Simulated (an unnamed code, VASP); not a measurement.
# SnTe (honeycomb SnTe, 1 layers) in two plane-wave programs

One calculation is typed for both programs; each brings its own data sets. How far apart do they land? The cell is taken from a series of runs on this material, whose earlier steps may have relaxed, scaled, displaced or heated it; both programs get it as it stands.

Program: the unnamed code. Level of theory: plane waves, with VASP 6.6.1 beside it; PBE and PBE, spin-orbit coupling. Results are calculated unless marked as measured.

## Step 1: The starting structure

The cell holds 2 atoms: 1 Te and 1 Sn. Cell: a = 4.180 Å, b = 4.180 Å, c = 19.690 Å, α = 90.0°, β = 90.0°, γ = 120.0°. Vacuum lies along c.

Coordinates:

```xyz
2
Lattice="4.1800 0.0000 0.0000 -2.0900 3.6200 0.0000 0.0000 0.0000 19.6900" Properties=species:S:1:pos:R:3
Te    2.0900    1.2067    9.0027
Sn    0.0000    2.4133   10.6873
```

## Step 2: VASP: single point, PBE

With cell and atoms fixed, the geometry can't cause a difference; cores, projectors, grids and the points listed under the comparison can.

Lines of VASP's logs that name or quote its potential files are left out.

Contents of INCAR:

```
SYSTEM = SnTe
PREC = Accurate
ENCUT = 400
EDIFF = 1E-06
NELM = 120
ISMEAR = -1
SIGMA = 0.05
LREAL = .FALSE.
ALGO = Normal
GGA = PE
NBANDS = 16
LORBIT = 11
LWAVE = .FALSE.
LCHARG = .FALSE.
ISIF = 2
LDIPOL = .TRUE.
IDIPOL = 3
DIPOL = 0.5 0.5 0.5
LVHAR = .TRUE.
LASPH = .TRUE.
GGA_COMPAT = .FALSE.
EFERMI = MIDGAP
NELMDL = -8
KPAR = 2
```

Contents of POSCAR:

```
SnTe
1.0
    4.1800000000      0.0000000000      0.0000000000
   -2.0900000000      3.6199861878      0.0000000000
    0.0000000000      0.0000000000     19.6900000000
Te Sn
1 1
Direct
    0.6666666667      0.3333333333      0.4572231714
    0.3333333333      0.6666666667      0.5427768286
```

Contents of KPOINTS:

```
Automatic mesh
0
Gamma
12 12 1
0 0 0
```

Potentials, in the order of the species: Te and Sn_d (PBE family, release 64).

Started as:

```
$ mpirun -np 2 vasp_std
```

Numbers of over 12 decimals in the logs are rounded to 6 here.

The log of the run:

```text
[banner, memory and clock lines left out]
running    2 mpi-ranks, on    1 nodes
 distrk:  each k-point on    1 cores,    2 groups
 distr:  one band on    1 cores,    1 groups

 POSCAR found type information on POSCAR TeSn
 POSCAR found :  2 types and       2 ions
 LDA part: xc-table for (Slater+PW92), standard interpolation
 POSCAR, INCAR and KPOINTS ok, starting setup
 FFT: planning ... GRIDC
 FFT: planning ... GRID_SOFT
 FFT: planning ... GRID
 WAVECAR not read
 entering main loop
       N       E                     dE             d eps       ncg     rms          rms(c)
DAV:   1     0.942838712231E+02    0.94284E+02   -0.76458E+03   744   0.765E+02
DAV:   2     0.600698339869E+00   -0.93683E+02   -0.92379E+02   744   0.194E+02
DAV:   3    -0.715199986771E+01   -0.77527E+01   -0.77334E+01   792   0.630E+01
DAV:   4    -0.740618847630E+01   -0.25419E+00   -0.25413E+00   920   0.132E+01
DAV:   5    -0.740955719618E+01   -0.33687E-02   -0.33687E-02   960   0.139E+00
DAV:   6    -0.740964540621E+01   -0.88210E-04   -0.88210E-04   944   0.147E-01
DAV:   7    -0.740964825996E+01   -0.28538E-05   -0.28535E-05   960   0.278E-02
DAV:   8    -0.740964834933E+01   -0.89376E-07   -0.89492E-07   792   0.414E-03    0.450E+00
DAV:   9    -0.732491978879E+01    0.84729E-01   -0.37882E-01   872   0.285E+00    0.304E+00
DAV:  10    -0.731696572250E+01    0.79541E-02   -0.11512E-01   712   0.175E+00    0.592E-01
DAV:  11    -0.731503055748E+01    0.19352E-02   -0.13714E-02   808   0.599E-01    0.301E-01
DAV:  12    -0.731462335932E+01    0.40720E-03   -0.26586E-03   832   0.266E-01    0.985E-02
DAV:  13    -0.731461544741E+01    0.79119E-05   -0.29947E-04   784   0.103E-01    0.344E-02
DAV:  14    -0.731457213096E+01    0.43316E-04   -0.13958E-04   800   0.500E-02    0.280E-02
DAV:  15    -0.731459961994E+01   -0.27489E-04   -0.14372E-05   776   0.177E-02    0.144E-02
DAV:  16    -0.731469236400E+01   -0.92744E-04   -0.69094E-05   760   0.244E-02    0.107E-02
DAV:  17    -0.731471582165E+01   -0.23458E-04   -0.15411E-06   600   0.647E-03    0.672E-03
DAV:  18    -0.731482292358E+01   -0.10710E-03   -0.14314E-05   664   0.153E-02    0.322E-03
DAV:  19    -0.731483251294E+01   -0.95894E-05   -0.35924E-07   624   0.391E-03    0.207E-03
DAV:  20    -0.731484571144E+01   -0.13199E-04   -0.87814E-07   528   0.469E-03    0.192E-03
DAV:  21    -0.731485060309E+01   -0.48916E-05   -0.48906E-07   552   0.230E-03    0.134E-03
DAV:  22    -0.731485155735E+01   -0.95427E-06   -0.12252E-07   616   0.286E-03
   1 F= -.73148516E+01 E0= -.73148516E+01  d E =-.113925E-08
```

OUTCAR, selected parts (step 2):

```text
ion  position               nearest neighbor table
   1  0.667  0.333  0.457-   2 2.94   2 2.94   2 2.94
   2  0.333  0.667  0.543-   1 2.94   1 2.94   1 2.94

  LATTYP: Found a hexagonal cell.
 ALAT       =     4.1800000000
 C/A-ratio  =     4.7105263158

 Subroutine GETGRP returns: Found  6 space group operations
 (whereof  6 operations were pure point group operations)

The static configuration has the point symmetry C_3v.

 Found     19 irreducible k-points:

   k-points           NKPTS =     19   k-points in BZ     NKDIM =     19   number of bands    NBANDS=     16

   dimension x,y,z NGX =    28 NGY =   28 NGZ =  128
   dimension x,y,z NGXF=    56 NGYF=   56 NGZF=  256

   ENCUT  =  400.0 eV  29.40 Ry    5.42 a.u.   6.82  6.82 32.11*2*pi/ulx,y,z

   NELECT =      20.0000    total number of electrons

 k-points in reciprocal lattice and weights: Automatic mesh
   0.00000000  0.00000000  0.00000000       0.007
   0.08333333  0.00000000  0.00000000       0.042
   0.16666667 -0.00000000  0.00000000       0.042
   0.25000000  0.00000000  0.00000000       0.042
   0.33333333  0.00000000  0.00000000       0.042
   0.41666667  0.00000000  0.00000000       0.042
   0.50000000  0.00000000  0.00000000       0.021
   0.08333333  0.08333333  0.00000000       0.042
   0.16666667  0.08333333  0.00000000       0.083
[...]
0.33333333  0.25000000  0.00000000       0.083
   0.33333333  0.33333333  0.00000000       0.014

 dipolmoment           0.000000      0.000000     -0.045453 electrons x Angstroem

 average (electrostatic) potential at core
       1 -96.4639       2-109.1932

 E-fermi :  -2.0154

 k-point     1 :       0.0000    0.0000    0.0000
  band No.  band energies     occupation
    ...
      6     -14.0770      2.00000
      7      -8.4467      2.00000
      8      -3.2099      2.00000
      9      -2.9675      2.00000
     10      -2.9675      2.00000
     11      -0.8635      0.00000
     12       0.7556      0.00000
     13       0.7556      0.00000
     14       1.7490      0.00000
     15       2.1357      0.00000
    ...

 k-point     2 :       0.0833    0.0000    0.0000
  band No.  band energies     occupation
    ...
      6     -14.0201      2.00000
      7      -8.4361      2.00000
      8      -3.5376      2.00000
      9      -3.1123      2.00000
     10      -3.0796      2.00000
     11      -0.5119      0.00000
     12       0.5806      0.00000
     13       0.8553      0.00000
     14       1.8431      0.00000
     15       2.2239      0.00000
    ...

 k-point     3 :       0.1667   -0.0000    0.0000
  band No.  band energies     occupation
    ...
      6     -13.8551      2.00000
      7      -8.4298      2.00000
      8      -4.3796      2.00000
      9      -3.3498      2.00000
     10      -3.0804      2.00000
     11      -0.5334      0.00000
     12       0.7382      0.00000
     13       1.0532      0.00000
     14       2.0999      0.00000
     15       2.4414      0.00000
    ...

  Total        0.0272615      0.0272615      0.0541697      0.0000000     -0.0000000      0.0000000
  in kB        0.1465990      0.1465990      0.2912987      0.0000000     -0.0000000      0.0000000
  external PRESSURE =       0.1948322 kB  Pullay stress =       0.0000000 kB

  energy-cutoff  :      400.00
  volume of cell :      297.94
      direct lattice vectors                 reciprocal lattice vectors
     4.180000000  0.000000000  0.000000000     0.239234450  0.138122074  0.000000000
    -2.090000000  3.619986188  0.000000000     0.000000000  0.276244148  0.000000000
     0.000000000  0.000000000 19.690000000     0.000000000  0.000000000  0.050787202

 POSITION                                       TOTAL-FORCE (eV/Angst)
 -----------------------------------------------------------------------------------
      2.09000      1.20666      9.00272         0.000000      0.000000     -0.042973
     -0.00000      2.41332     10.68728        -0.000000     -0.000000      0.042973
 -----------------------------------------------------------------------------------
    total drift:                               -0.000001      0.000000      0.000669

  FREE ENERGIE OF THE ION-ELECTRON SYSTEM (eV)
  ---------------------------------------------------
  free  energy   TOTEN  =        -7.3148515574 eV

  energy  without entropy=       -7.3148515562  energy(sigma->0) =       -7.31485156

 vacuum level on the upper side and lower side of the slab         2.057         2.600

 total charge
# of ion       s       p       d       tot
------------------------------------------
    1        1.389   1.959   0.023   3.371
    2        1.319   0.853   9.965  12.138
--------------------------------------------------
tot          2.708   2.812   9.988  15.508

[... 3 further parts left out ...]
```

## Step 3: unnamed code: single point, PBE

The unnamed code runs on its default PAW (the set named soft_2) files.

The same cell, functional, mesh and smearing now go to the unnamed code, which takes its cutoff from its data sets.

Contents of input.yaml:

```yaml
crystal:
  lattice:
    - [4.18, 0.0, 0.0]
    - [-2.09, 3.6199861878, 0.0]
    - [0.0, 0.0, 19.69]
  atoms:
    - { symbol: Te, position: [0.6666666667, 0.3333333333, 0.4572231714] }
    - { symbol: Sn, position: [0.3333333333, 0.6666666667, 0.5427768286] }
kpoints:
  mp_grid: { grid: [12, 12, 1] }
  band_path:
    path: [[0, 0, 0], [0.5, 0, 0], [0.33333333, 0.33333333, 0], [0, 0, 0]]
    npoints: 24
hamiltonian:
  xc: pbe
scf:
  occupations: { method: fermi_dirac, width: 0.05 }
  convergence: { dr2_threshold: 1.0e-09 }
efield:
  axis: 3
  dipole_correction: true
  ramp_position: 0.97
  ramp_width: 0.06
output:
  fatbands: true
  dos: { projected: true, e_range: [-8, 5] }
  write_potential: true
  write_density: true
  volumetric_format: npy
  elf: true
```

Started as:

```
$ dft run input.yaml --threads 2 --pin off --max-ram 3072MiB --backend cpu --events-out ev --progress --plain --runs-dir out
```

The log of the run:

```text
Engine: dft, aarch64-unknown-linux-gnu
Pseudopotentials: kind: paw
Pseudopotential: Te, paw, valence charge 16, recommended cutoff 420 eV (normal), Te.paw
Pseudopotential: Sn, paw, valence charge 14, recommended cutoff 420 eV (normal), Sn.paw
Functional definition: PBE
  parameter kappa = 0.804
  parameter beta = 0.066725
  exchange = pbe_x(kappa = kappa, mu = beta*pi^2/3)
  correlation = pbe_c(beta = beta)
Crystal: 2 atoms, lattice volume = 297.940 Å³
Basis set: ecut = 420 eV, 5711 PW (Γ)
Bands: 19, of which v1, the nominal top of the filled ones, is band 15 counted from 1 (14 counted from 0)
Symmetry: 6 space group operations
Space group: P3m1 (ITA 156), of the structure as read, at distance tolerance 6.7e-5 Å
k-points: 19 of 144 (time reversal used)
Non-local potential: Te, projectors of the file, l = 0: 2, l = 1: 2, l = 2: 2, l = 3: 2
Non-local potential: Sn, projectors of the file, l = 0: 2, l = 1: 2, l = 2: 2, l = 3: 2
PAW form: soft (Blöchl's): semilocal exchange-correlation on the pseudo side does not see the compensation charge
PAW one-centre angular grid: Te, 590 points (default); XC on 64 Gauss nodes
PAW one-centre angular grid: Sn, 590 points (default); XC on 64 Gauss nodes
Initial density: superposition of atomic densities (neutral atoms: chi_scale 0, normalization atom), corrected by the library's trained network
Initial wavefunctions: pseudopotential atomic-orbital guess
Functional: x = pbe(κ = 0.804, μ = 0.219515), c = pbe(β = 0.066725)
SCF iter   1: F=—  HF=-13004.503754 eV  |F-HF|=—  |Δ(HF+E_count)|=         —  Δρ=9.05e-4  dr2=6.26e-3  ethr=1.77e-3  p=0.036 e·Å  D=2.16e-2 V/Å  ΔV_dip=-0.43 eV  dr2_dipole=3.00e-6  V_vac-E_F(+/−)=3.94/4.37 eV  ⟨swp⟩=8.1  Hψ=2194  notcnv=0
efield: sawtooth ramp at fractional position 0.9700 (set: `efield.ramp_position`, or a place that a band, a saddle search or an elastic batch's reference lends), width 0.0600; the density the first Hamiltonian is built on has a dipole p = 0.036 e·Å; the dipole correction subtracts the counter field D = 2.16e-2 V/Å, which shifts the + side's vacuum level by -0.43 eV against the − side's; the planar-averaged density in the ramp window peaks in size at 8.4e-6 e/Å³
preconditioner: auto → Resta (q_TF=auto, 1.861 Å⁻¹)  ε∞=1.7  [insulator: Δε(μ)=1.883 eV  Ē_g=7.907 eV  σ=0.050 eV  W_gap=1.00  n_scr=40 (ndim 8)  ℏωp=6.8 eV  f_vac=0.706  D(μ)=0.00/eV (n_scr^D=0)  ε∞_Penn≈1.7  vacuum switching on, ρ_ref=4.5e-3 e/Å³]
SCF iter   2: F=—  HF=-13004.504116 eV  |F-HF|=—  |Δ(HF+E_count)|=   3.62e-4  Δρ=4.52e-4  dr2=1.29e-3  ethr=2.09e-5  p=0.038 e·Å  D=2.30e-2 V/Å  ΔV_dip=-0.45 eV  dr2_dipole=1.79e-4  V_vac-E_F(+/−)=4.03/4.48 eV  ⟨swp⟩=2.9  Hψ=1003  notcnv=0
SCF iter   3: F=—  HF=-13004.505144 eV  |F-HF|=—  |Δ(HF+E_count)|=   1.03e-3  Δρ=2.92e-4  dr2=1.53e-3  ethr=4.31e-6  p=0.046 e·Å  D=2.80e-2 V/Å  ΔV_dip=-0.55 eV  dr2_dipole=2.43e-4  V_vac-E_F(+/−)=4.01/4.57 eV  ⟨swp⟩=2.8  Hψ=636  notcnv=0
SCF iter   4: F=—  HF=-13004.505449 eV  |F-HF|=—  |Δ(HF+E_count)|=   3.05e-4  Δρ=1.50e-4  dr2=4.01e-4  ethr=4.31e-6  p=0.042 e·Å  D=2.55e-2 V/Å  ΔV_dip=-0.50 eV  dr2_dipole=9.97e-5  V_vac-E_F(+/−)=4.06/4.56 eV  ⟨swp⟩=2.0  Hψ=479  notcnv=0
SCF iter   5: F=—  HF=-13004.505547 eV  |F-HF|=—  |Δ(HF+E_count)|=   9.83e-5  Δρ=6.26e-5  dr2=3.67e-5  ethr=1.34e-6  p=0.044 e·Å  D=2.69e-2 V/Å  ΔV_dip=-0.53 eV  dr2_dipole=7.61e-6  V_vac-E_F(+/−)=4.06/4.59 eV  ⟨swp⟩=1.9  Hψ=428  notcnv=0
SCF iter   6: F=—  HF=-13004.505566 eV  |F-HF|=—  |Δ(HF+E_count)|=   1.94e-5  Δρ=1.31e-5  dr2=1.02e-6  ethr=1.22e-7  p=0.045 e·Å  D=2.75e-2 V/Å  ΔV_dip=-0.54 eV  dr2_dipole=1.38e-7  V_vac-E_F(+/−)=4.06/4.60 eV  ⟨swp⟩=2.0  Hψ=424  notcnv=0
SCF iter   7: F=—  HF=-13004.505524 eV  |F-HF|=—  |Δ(HF+E_count)|=   4.23e-5  Δρ=2.28e-6  dr2=2.85e-8  ethr=3.41e-9  p=0.045 e·Å  D=2.75e-2 V/Å  ΔV_dip=-0.54 eV  dr2_dipole=1.47e-9  V_vac-E_F(+/−)=4.06/4.61 eV  ⟨swp⟩=2.1  Hψ=454  notcnv=0
SCF iter   8: F=-13004.505524 eV  HF=-13004.505524 eV  |F-HF|=4.53e-10  |Δ(HF+E_count)|=   1.37e-8  Δρ=5.00e-7  dr2=8.86e-10  ethr=3.33e-12  p=0.045 e·Å  D=2.76e-2 V/Å  ΔV_dip=-0.54 eV  dr2_dipole=8.60e-13  V_vac-E_F(+/−)=4.06/4.61 eV  ⟨swp⟩=4.5  Hψ=1552  notcnv=0
SCF 1 converged in 8 iterations: F = -13004.505524 eV  dr2 = 8.86e-10
  greatest PAW one-centre occupation: 0.998 electrons in one spin orbital (limit 2), on the Te atom at site 0 (counted from 0), in its partial waves of l = 2
NSCF: frozen V_eff on 73 k-points
efield: sawtooth ramp at fractional position 0.9700 (kept from the solve that this one continues, or follows in the run), width 0.0600; the density the first Hamiltonian is built on has a dipole p = 0.045 e·Å; the dipole correction subtracts the counter field D = 2.76e-2 V/Å, which shifts the + side's vacuum level by -0.54 eV against the − side's; the planar-averaged density in the ramp window peaks in size at 2.2e-6 e/Å³
WARN: The output density's exchange-correlation potential varies sharply where the density is thin. Do not read a vacuum level from v_tot or v_xc, or from such a field of the output density. On a cell that repeats whose density bears no net charge and no dipole along the vacuum's axis use v_es (v_loc + v_h of the components); under efield.dipole_correction with no amplitude use v_es + v_field, which holds any externa [...]
SCF converged after 8 iterations
Free energy (F): -13004.505524 eV
Harris-Foulkes:  -13004.505524 eV  (|F-HF|=4.53e-10)
Internal energy: -13004.505524 eV  (E = F + TS)
E sigma→0 (E₀):  -13004.505524 eV
Fermi energy:    -1.435244 eV
Dipole field:    D = 0.027552 V/Å  (p = 0.045365 e·Å, saw-weighted, corrected)
Work function:   Φ+ = 4.0632 eV   Φ− = 4.6057 eV
Levels:          The Fermi level and band energies are counted from a zero that moves with the ramp; work functions are not
--- Per-component energies (eV) ---
  E_band       = -675.520924
  E_kinetic    = 365.092072
  E_local      = -14430.999113  (includes V_loc(G=0)·N_el)
  E_nonlocal   = -342.830850
  E_hartree    = 7332.097481
  E_xc         = -506.209467
  E_vxc        = -198.916107  (∫ρ·V_xc dr)
  E_paw        = -8796.684227  (= ΣΔE_a)
  E_vpaw       = -732.109411  (= ΣTr[D̂ρ^β])
  E_aug_tail   = -0.000206  (compensation charges beyond the density's cutoff)
  E_efield     = 0.000625  (sawtooth field / dipole correction)
  E_vefield    = 0.047663  (∫n·V_field dr)
  E_ewald      = 3375.028161
  E_smearing   = -0.000000  (= −TS)
  E_closure    = 0.000000  (closes the sum)
  Σ components = -13004.505524   (vs F -13004.505524, Δ=0.00e0)
--- Band table (eV; the first three rows and the last of 19) ---
  k-point 0: bands = [... 11 lower, -7.8808, -2.6417, -2.3823, -2.3823, -0.2578, 1.3416, 1.3416, 2.3118]
  k-point 1: bands = [... 11 lower, -7.8695, -2.9504, -2.5442, -2.4941, 0.0892, 1.1657, 1.4400, 2.4066]
  k-point 2: bands = [... 11 lower, -7.8609, -3.7903, -2.7637, -2.5151, 0.0576, 1.3256, 1.6346, 2.6651]
  k-point 18: bands = [... 11 lower, -8.5592, -5.2661, -4.0862, -3.2959, -0.3120, 1.3597, 1.8797, 4.7026]
```

Run time: 40 s. Hardware: 2 threads of Arm Neoverse N1, shared host; peak memory 0.57 GiB.

## Step 4: Comparison

Known differences besides the potentials themselves: the data sets hold 30 valence electrons in the unnamed code (on its default PAW (the set named soft_2) files) and 20 in VASP; the cutoff is 420 eV in the unnamed code and 400 eV in VASP. Total energies have different zeros and are not compared.

The two programs side by side:

```
              quantity  unnamed  VASP  difference
gap on the k mesh (eV)   1.906  1.904      +0.001
```

A gap on the mesh is an upper bound, since the band edges may lie between its points. Where the cell holds vacuum, a pressure given here is an average over it and none of the material.

(Continued in part 2 of 2.)

[Lines on the potential files, build, host, timing and source positions are cut from VASP's logs without a mark.]

[Logs are printed without paths, hosts, clocks, repeated set-up lines and the standing remarks that a program may print on its own settings, such as how far it seeks lower states.]

[Hosts, paths, dates, database ids (printed as entryN), source tags and the programs' standing remarks are cut or masked in the printed files.]

[VASP runs that did not converge can be left out without a line of their own.]
